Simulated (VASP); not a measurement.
# LiSiC (Cmcm) in VASP: further runs, part 2 of 2

VASP 6.6.1. Earlier steps stand in the parts before.

## 3. Single point, PBE (species swapped into the HoAlSi type (Cmcm, No. 63))

INCAR

```
PREC = Accurate ; ENCUT = 520
EDIFF = 1E-6 ; ISMEAR = 0
SIGMA = 0.1 ; LREAL = F
LASPH = T ; NELM = 100
ALGO = Normal ; ISIF = 2
LWAVE = F ; LCHARG = F
GGA = PE ; NBANDS = 20
```

KPOINTS

```
regular mesh
0
Gamma
  6 6 4
```

POSCAR

```
LiSiC
1.0
    1.4400192473     -4.4289152964      0.0000000000
    1.4400192473      4.4289152964      0.0000000000
    0.0000000000      0.0000000000      4.9446692445
Li Si C
2 2 2
Direct
    0.7303817799      0.2696182201      0.7500000000
    0.2696182201      0.7303817799      0.2500000000
    0.0000000000      0.0000000000      0.5000000000
    0.0000000000      0.0000000000      0.0000000000
    0.4221061839      0.5778938161      0.7500000000
    0.5778938161      0.4221061839      0.2500000000
```

Potentials or basis: VASP PAW PBE potentials, release 64 (Li_sv, Si, C).

Launch:

```
$ cat potpaw_PBE.64/Li_sv/POTCAR potpaw_PBE.64/Si/POTCAR potpaw_PBE.64/C/POTCAR > POTCAR
$ mpirun -np 1 vasp_std > vasp.out
```

OUTCAR:

```text
PREC = Accurate
   ENCUT = 520
   EDIFF = 1E-6
   ISMEAR = 0
   LREAL = F
   LASPH = T
   NELM = 100
   ISIF = 2
   GGA = PE

 ion  position               nearest neighbor table
   1  0.730  0.270  0.750-   5 2.23   5 2.23   4 2.69   3 2.69   4 2.79   3 2.79   3 2.79   4 2.79

   2  0.270  0.730  0.250-   6 2.23   6 2.23   4 2.69   3 2.69   3 2.79   3 2.79   4 2.79   4 2.79

   3  0.000  0.000  0.500-   6 2.02   5 2.02   6 2.02   5 2.02   4 2.47   4 2.47   1 2.69   2 2.69
                             1 2.79   2 2.79   2 2.79   1 2.79
   4  0.000  0.000  0.000-   6 2.02   5 2.02   6 2.02   5 2.02   3 2.47   3 2.47   1 2.69   2 2.69
                             1 2.79   2 2.79   2 2.79   1 2.79
   5  0.422  0.578  0.750-   3 2.02   4 2.02   3 2.02   4 2.02   1 2.23   1 2.23
   6  0.578  0.422  0.250-   3 2.02   4 2.02   3 2.02   4 2.02   2 2.23   2 2.23

  LATTYP: Found a base centered orthorhombic cell.
 ALAT       =     2.8800384946
 B/A-ratio  =     3.0755945135
 C/A-ratio  =     1.7168760952

  Lattice vectors:

 A1 = (   1.4400192473,  -4.4289152964,   0.0000000000)
 A2 = (   1.4400192473,   4.4289152964,   0.0000000000)
 A3 = (   0.0000000000,   0.0000000000,   4.9446692445)

Analysis of symmetry for initial positions (statically):
=====================================================================
 Subroutine PRICEL returns:
 Original cell was already a primitive cell.

 Routine SETGRP: Setting up the symmetry group for a
 base centered orthorhombic supercell.

 Subroutine GETGRP returns: Found  8 space group operations
 (whereof  4 operations were pure point group operations)
 out of a pool of  8 trial point group operations.

The static configuration has the point symmetry C_2h.
 The point group associated with its full space group is D_2h.

Analysis of symmetry for dynamics (positions and initial velocities):
=====================================================================
 Subroutine PRICEL returns:
 Original cell was already a primitive cell.

 Routine SETGRP: Setting up the symmetry group for a
[... 140 lines left out ...]
   GGA     = PE    functional components
   LHFCALC =     F    Hartree Fock is set to
   AEXX    =    0.0000 exact exchange contribution
   IVDW    =     0    specifies the selected vdW correction
   LEPSILON=     F    determine dielectric tensor
   LRPA    =     F    only Hartree local field effects (RPA)
 non-spin polarized calculation
 Gauss-broadening in eV      SIGMA  =   0.10
  energy-cutoff  :      520.00
  volume of cell :       63.07
 maximum number of plane-waves:      1735
 NGX is ok and might be reduce to    36
   NGX = 17   NGY = 17   NGZ = 19

 number of electron      22.0000005 magnetization

 Free energy of the ion-electron system (eV)
  ---------------------------------------------------
  ext. energy  EPLUGINS =         0.00000000
  ---------------------------------------------------
  free energy    TOTEN  =       -30.56725597 eV

  energy without entropy =      -30.56164404  energy(sigma->0) =      -30.56445001

 E-fermi :   7.2321     XC(G=0): -10.5408

 val. band max:        7.1881358130   @ k =   0.5000   0.1667   0.5000
 cond. band min:       7.3268605749   @ k =   0.0000   0.0000   0.2500
 fundamental gap:      0.1387247619
 Fermi energy:         7.2321490753

 k-point     1 :       0.0000    0.0000    0.0000
  band No.  band energies     occupation
      1     -38.9382      2.00000
      2     -38.9128      2.00000
      3      -8.5368      2.00000
      4      -4.9426      2.00000
      5      -2.0136      2.00000
      6       1.2706      2.00000
[... 541 lines left out ...]
     19      15.2130      0.00000
     20      15.4463      0.00000

 [... further k-points ...]

------------------------ aborting loop because EDIFF is reached ----------------------------------------

  FORCE on cell =-STRESS in cart. coord.  units (eV):
  Direction    XX          YY          ZZ          XY          YZ          ZX
  --------------------------------------------------------------------------------------
  -------------------------------------------------------------------------------------
  Total        0.0190710      0.0369266     -0.1512271      0.0000000      0.0000000      0.0000000
  in kB        0.4844536      0.9380308     -3.8415581      0.0000000      0.0000000      0.0000000
  external PRESSURE =      -0.8063579 kB  Pullay stress =       0.0000000 kB

 VOLUME and BASIS-vectors are now :
 -----------------------------------------------------------------------------
  energy-cutoff  :      520.00
  volume of cell :       63.07
      direct lattice vectors                 reciprocal lattice vectors
     1.440019247 -4.428915296  0.000000000     0.347217581 -0.112894460  0.000000000
     1.440019247  4.428915296  0.000000000     0.347217581  0.112894460  0.000000000
     0.000000000  0.000000000  4.944669245     0.000000000  0.000000000  0.202237996

 POSITION                                       TOTAL-FORCE (eV/Angst)
 -----------------------------------------------------------------------------------
      1.44002     -2.04068      3.70850        -0.000000      0.004318     -0.000000
      1.44002      2.04068      1.23617        -0.000000     -0.004318      0.000000
      0.00000      0.00000      2.47233         0.000000      0.000000      0.000000
      0.00000      0.00000      0.00000        -0.000000      0.000000      0.000000
      1.44002      0.68997      3.70850        -0.000000     -0.013697      0.000000
      1.44002     -0.68997      1.23617        -0.000000      0.013697      0.000000
 -----------------------------------------------------------------------------------
    total drift:                                0.000000     -0.000000      0.000000

  FREE ENERGIE OF THE ION-ELECTRON SYSTEM (eV)
  ---------------------------------------------------
  free  energy   TOTEN  =       -30.5672559749 eV

  energy  without entropy=      -30.5616440442  energy(sigma->0) =      -30.56445001
```

Run time: 36 s. Hardware: 1 thread of Intel Xeon 6975P-C (Granite Rapids), shared host; peak memory 0.22 GiB.

Results:

- Free energy: -30.5673 eV
- Largest force: 0.014 eV/Å
- Band gap on the k mesh: none (metal or under the smearing width)

Forces in eV/Å, atoms in the order of the input:
```
Li   0.000  0.004  0.000
Li   0.000 -0.004  0.000
Si   0.000  0.000  0.000
Si   0.000  0.000  0.000
C    0.000 -0.014  0.000
C    0.000  0.014  0.000
```

Levels at points of the mesh, in eV from the Fermi level:
| k point | band 9 | band 10 | band 11 | band 12 | band 13 | band 14 |
| --- | --- | --- | --- | --- | --- | --- |
| (0.00, 0.00, 0.00) | -2.56 | -0.94 | -0.92 | 1.31 | 2.44 | 3.57 |
| (0.50, 0.00, 0.00) | -3.00 | -2.96 | -1.37 | -1.03 | 1.43 | 1.82 |
| (0.50, 0.50, 0.00) | -2.68 | -0.89 | 0.79 | 2.96 | 3.01 | 4.72 |
| (0.00, 0.00, 0.50) | -1.84 | -1.84 | -0.32 | -0.32 | 2.93 | 2.93 |
| (0.50, 0.00, 0.50) | -2.56 | -2.56 | -0.77 | -0.77 | 2.35 | 2.35 |
| (0.50, 0.50, 0.50) | -1.92 | -1.92 | 1.45 | 1.45 | 2.32 | 2.32 |

Caveat: the k mesh is coarse (spacing up to 0.38 Å⁻¹), so the values aren't converged; the cutoff is under 1.25 times the usual one of these potentials, so pressure, stress and relaxed cells hold a basis-set (Pulay) error.

## 4. Relaxation of cell and atoms, PBE (species swapped into the HoAlSi type (Cmcm, No. 63))

INCAR

```
PREC     = Accurate       # precision mode
ENCUT    = 600            # plane-wave cutoff, eV
EDIFF    = 1E-6           # SCF threshold, eV
ISMEAR   = 0              # smearing method
SIGMA    = 0.1            # smearing width, eV
LREAL    = F              # projectors in reciprocal space
LASPH    = T              # aspherical terms in the spheres
NELM     = 100            # most SCF steps
ALGO     = Normal         # electronic algorithm
ISIF     = 3              # what is computed and relaxed
LWAVE    = F              # write WAVECAR
LCHARG   = F              # write CHGCAR
GGA      = PE             # functional
IBRION   = 2              # ionic algorithm
NSW      = 90             # ionic steps
EDIFFG   = -0.04          # ionic threshold
```

KPOINTS is that of step 3.

POSCAR

```
LiSiC
1.0
    1.7647918700     -4.5693697700      0.0000000000
    1.7647918700      4.5693697700      0.0000000000
    0.0000000000      0.0000000000      5.0476901300
Li Si C
2 2 2
Direct
    0.6946472700      0.3053527300      0.7500000000
    0.3053527300      0.6946472700      0.2500000000
    0.0000000000      0.0000000000      0.5000000000
    0.0000000000      0.0000000000      0.0000000000
    0.4004081500      0.5995918500      0.7500000000
    0.5995918500      0.4004081500      0.2500000000
```

Potentials or basis: VASP PAW PBE potentials, release 64 (Li_sv, Si, C).

Launch:

```
$ cat potpaw_PBE.64/Li_sv/POTCAR potpaw_PBE.64/Si/POTCAR potpaw_PBE.64/C/POTCAR > POTCAR
$ mpirun -np 1 vasp_std > vasp.out
```

OUTCAR:

```text
PREC = Accurate
   ENCUT = 600
   EDIFF = 1E-6
   ISMEAR = 0
   LREAL = F
   LASPH = T
   NELM = 100
   ISIF = 3
   GGA = PE
   IBRION = 2
   NSW = 90
   EDIFFG = -0.04

 ion  position               nearest neighbor table
   1  0.695  0.305  0.750-   3 2.81   4 2.81   3 2.81   4 2.81
   2  0.305  0.695  0.250-   3 2.81   4 2.81   3 2.81   4 2.81
   3  0.000  0.000  0.500-   6 2.35   5 2.35   6 2.35   5 2.35   4 2.52   4 2.52   1 2.81   2 2.81
                             2 2.81   1 2.81
   4  0.000  0.000  0.000-   6 2.35   5 2.35   6 2.35   5 2.35   3 2.52   3 2.52   1 2.81   2 2.81
                             2 2.81   1 2.81
   5  0.400  0.600  0.750-   3 2.35   4 2.35   3 2.35   4 2.35
   6  0.600  0.400  0.250-   3 2.35   4 2.35   3 2.35   4 2.35

  LATTYP: Found a base centered orthorhombic cell.
 ALAT       =     3.5295837400
 B/A-ratio  =     2.5891833749
 C/A-ratio  =     1.4301091862

[... 756 lines left out ...]

------------------------ aborting loop because EDIFF is reached ----------------------------------------
[... 75 lines left out ...]
--------------------------------------- Ionic step       11  -------------------------------------------

 number of electron      22.0000004 magnetization

 Free energy of the ion-electron system (eV)
  ---------------------------------------------------
  ext. energy  EPLUGINS =         0.00000000
  ---------------------------------------------------
  free energy    TOTEN  =       -30.58707201 eV

  energy without entropy =      -30.58158455  energy(sigma->0) =      -30.58432828

 E-fermi :   7.2871     XC(G=0): -10.5645

 val. band max:        7.2456746952   @ k =   0.5000   0.1667   0.5000
 cond. band min:       7.3830859978   @ k =   0.0000   0.0000   0.2500
 fundamental gap:      0.1374113026
 Fermi energy:         7.2870830211

 k-point     1 :       0.0000    0.0000    0.0000
  band No.  band energies     occupation
      1     -38.8762      2.00000
      2     -38.8510      2.00000
      3      -8.5181      2.00000
      4      -4.9116      2.00000
      5      -1.9970      2.00000
      6       1.3074      2.00000
      7       3.1274      2.00000
      8       4.4709      2.00000
      9       4.7121      2.00000
     10       6.3350      2.00000
     11       6.3812      2.00000
     12       8.6029      0.00000
     13       9.7329      0.00000
     14      10.8740      0.00000
[... 448 lines left out ...]
  FREE ENERGIE OF THE ION-ELECTRON SYSTEM (eV)
  ---------------------------------------------------
  free  energy   TOTEN  =       -30.5870720125 eV

  energy  without entropy=      -30.5815845457  energy(sigma->0) =      -30.58432828

 reached required accuracy - stopping structural energy minimisation
```

OSZICAR:

```text
N       E                     dE             d eps       ncg     rms          rms(c)
DAV:   1     0.857311572523E+02    0.85731E+02   -0.10554E+04  1170   0.152E+03
DAV:   2    -0.169818464733E+02   -0.10271E+03   -0.10106E+03  1478   0.279E+02
DAV:   3    -0.282643920518E+02   -0.11283E+02   -0.11147E+02  2172   0.640E+01
DAV:   4    -0.287876508005E+02   -0.52326E+00   -0.52258E+00  1611   0.167E+01
[... 89 lines left out ...]
DAV:   2    -0.305871114098E+02   -0.10712E-02   -0.11879E-02  1513   0.974E-01    0.991E-02
DAV:   3    -0.305870849502E+02    0.26460E-04   -0.68666E-04  1558   0.168E-01    0.160E-02
DAV:   4    -0.305870746296E+02    0.10321E-04   -0.77315E-05  1545   0.569E-02    0.972E-03
DAV:   5    -0.305870722655E+02    0.23642E-05   -0.10587E-05  1720   0.191E-02    0.244E-03
DAV:   6    -0.305870720125E+02    0.25296E-06   -0.82433E-07   851   0.654E-03
  11 F= -.30587072E+02 E0= -.30584328E+02  d E =-.353587E-02
```

CONTCAR:

```text
LiSiC
   1.00000000000000
     1.4387253317089423   -4.4116740081216594   -0.0000000000000000
     1.4387253317089423    4.4116740081216594    0.0000000000000000
     0.0000000000000000   -0.0000000000000000    4.9430625200410887
  Li              Si              C
     2     2     2
Direct
     0.7292192520971764    0.2707807479028236    0.7500000000000000
     0.2707807479028236    0.7292192520971764    0.2500000000000000
     0.0000000000000000    0.0000000000000000    0.5000000000000000
     0.0000000000000000    0.0000000000000000    0.0000000000000000
     0.4221291387866880    0.5778708612133120    0.7500000000000000
     0.5778708612133120    0.4221291387866880    0.2500000000000000

  0.00000000E+00  0.00000000E+00  0.00000000E+00
  0.00000000E+00  0.00000000E+00  0.00000000E+00
  0.00000000E+00  0.00000000E+00  0.00000000E+00
  0.00000000E+00  0.00000000E+00  0.00000000E+00
  0.00000000E+00  0.00000000E+00  0.00000000E+00
  0.00000000E+00  0.00000000E+00  0.00000000E+00
```

Wall time 4.1 min (1 thread of Intel Xeon 6975P-C (Granite Rapids), shared host); peak memory 0.28 GiB.

What came out:

```yaml
Free_energy: -30.5871 eV
Relaxed_volume: 10.46 Å³/atom
Relaxed_cell: a = 4.640 Å, b = 4.640 Å, c = 4.943 Å, α = 90.00°, β = 90.00°, γ = 143.88°
Space_group_after_relaxing_to_0.05_Å: Cmcm (No. 63)
Energy_gained_by_relaxing: 483.6 meV/atom
Ionic_steps: 11
Pressure_after_relaxing: 0.2 GPa
Largest_force_after_relaxing: 0.022 eV/Å
Band_gap_on_the_k_mesh: none (metal or under the smearing width)
```

Forces in eV/Å, atoms in the order of the input:
```
Li   0.000 -0.022  0.000
Li   0.000  0.022  0.000
Si   0.000  0.000  0.000
Si   0.000  0.000  0.000
C    0.000  0.007  0.000
C    0.000 -0.007  0.000
```

The path:
| step | energy change (eV) | largest force (eV/Å) | pressure (GPa) | volume (Å³) |
| --- | --- | --- | --- | --- |
| 1 | 0.0000 | 0.8857 | -17.56 | 81.41 |
| 2 | -2.3865 | 0.7560 | -6.98 | 64.84 |
| 3 | -2.5535 | 0.8914 | -0.53 | 61.40 |
| 4 | -2.5571 | 0.9207 | 1.14 | 60.70 |
| 5 | -2.6727 | 0.7581 | 1.95 | 60.59 |
| 6 | -2.8237 | 0.4270 | 5.16 | 60.26 |
| 7 | -2.8891 | 0.1743 | -0.73 | 62.91 |
| 8 | -2.8891 | 0.1742 | -0.72 | 62.92 |
| 9 | -2.8946 | 0.1328 | -0.39 | 62.85 |
| 10 | -2.8979 | 0.0724 | 0.14 | 62.74 |
| 11 | -2.9014 | 0.0222 | 0.22 | 62.75 |

Final structure:
```
Li Si C
1.0
     1.43873   -4.41167    0.00000
     1.43873    4.41167    0.00000
     0.00000    0.00000    4.94306
Li Si C
2 2 2
Direct
  0.72922 0.27078 0.75000
  0.27078 0.72922 0.25000
  0.00000 0.00000 0.50000
  0.00000 0.00000 0.00000
  0.42213 0.57787 0.75000
  0.57787 0.42213 0.25000
```

Caveat: the cutoff is under 1.25 times the usual one of these potentials, so pressure, stress and relaxed cells hold a basis-set (Pulay) error; the volume moved by over 15 % at a fixed basis, so the end points are rough.

## 5. Overview

| task | cell | cutoff (eV) | mesh quality | gap on the mesh (eV) | largest force (eV/Å) |
| --- | --- | --- | --- | --- | --- |
| single point | species swapped into the HoAlSi type (Cmcm, No. 63) | 520 | not flagged | none | 0.89 |
| single point | species swapped into the HoAlSi type (Cmcm, No. 63) | 520 | coarse | none | 0.01 |
| relaxation of cell and atoms | relaxed from: species swapped into the HoAlSi type (Cmcm, No. 63) | 600 | not flagged | none | 0.02 |

Alike in all rows: level PBE; potentials or basis VASP PAW PBE potentials, release 64 (Li_sv, Si, C); no spin polarisation; k mesh 6 × 6 × 4; smearing gaussian 0.1 eV.

Caveats: some runs use coarse meshes; the cutoff is under 1.25 times the usual one of these potentials, so pressure, stress and relaxed cells hold a basis-set (Pulay) error; the volume moved by over 15 % at a fixed basis, so the end points are rough (some runs).

Absolute energies hang on the potentials; compare differences alone.
